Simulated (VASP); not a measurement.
Calculation: PBE GGA, VASP's PBE PAW potentials (set 64) (plane waves; VASP).

VASP ran on this input.

KPOINTS:
```
Automatic
0
gamma
  4 4 4
0 0 0
```

**INCAR**
```
ISMEAR=0
ALGO=Normal
NELM=100   ! most electronic steps
SYSTEM=CsI
LWAVE=F
LASPH=T   ! aspherical one-centre terms
LMAXMIX=4
SIGMA=0.01   ! width (eV)
GGA=PE
EDIFF=1E-6   ! SCF stop (eV)
ENCUT=300
PREC=Accurate
ISIF=2   ! forces and stress, cell fixed
LREAL=F   ! projection in real space or not
LCHARG=F
```

POSCAR:
```
CsI
1
    4.7748420000     0.0000000000     0.0000000000
    0.0000000000     4.7748420000     0.0000000000
    0.0000000000     0.0000000000     4.7748420000
Cs I
1 1
Direct
  0.0000000000   0.0000000000   0.0000000000
  0.5000000000   0.5000000000   0.5000000000
```

POTCAR, in this order: Cs_sv I (PBE.64 set). Program: vasp_std.

At this cut-off the stress carries a Pulay error, which pulls relaxed volumes low. Unless said otherwise, spin-orbit coupling is left out, though it shifts the bands of the heavy elements here.

**Question.** What does the run give for the energy per atom (σ→0), band gap (on the k-mesh)?

**Answer.** 
```yaml
energy per atom (σ→0): -2.715 eV/atom
band gap (on the k-mesh): 3.49 eV
```

OSZICAR:
```
...
DAV:   7    -0.542459864975E+01    0.32447E-01   -0.16042E-01   276   0.184E+00    0.636E-01
DAV:   8    -0.542875107420E+01   -0.41524E-02   -0.12382E-02   260   0.695E-01    0.744E-02
DAV:   9    -0.542918455004E+01   -0.43348E-03   -0.16999E-03   272   0.228E-01    0.788E-02
DAV:  10    -0.542926357889E+01   -0.79029E-04   -0.14812E-04   272   0.884E-02    0.188E-02
DAV:  11    -0.542926009455E+01    0.34843E-05   -0.35567E-05   284   0.262E-02    0.675E-03
DAV:  12    -0.542926147488E+01   -0.13803E-05   -0.49011E-06   268   0.144E-02    0.742E-04
DAV:  13    -0.542926153802E+01   -0.63132E-07   -0.61399E-08   172   0.195E-03
   1 F= -.54292615E+01 E0= -.54292615E+01  d E =-.116540E-78
```

The structure comes from a computed database's CsI entry; how it stands against other phases isn't given here. The cell was scaled from that entry and not relaxed at this level; it is stretched, with a computed pressure of about -0.57 GPa, so the energy and gap are not those of the equilibrium crystal. The run is one of a series of settings (AEXX removed, HFRCUT removed, ISYM removed, LHFCALC removed, PRECFOCK removed against the base run), some of them coarse on purpose.
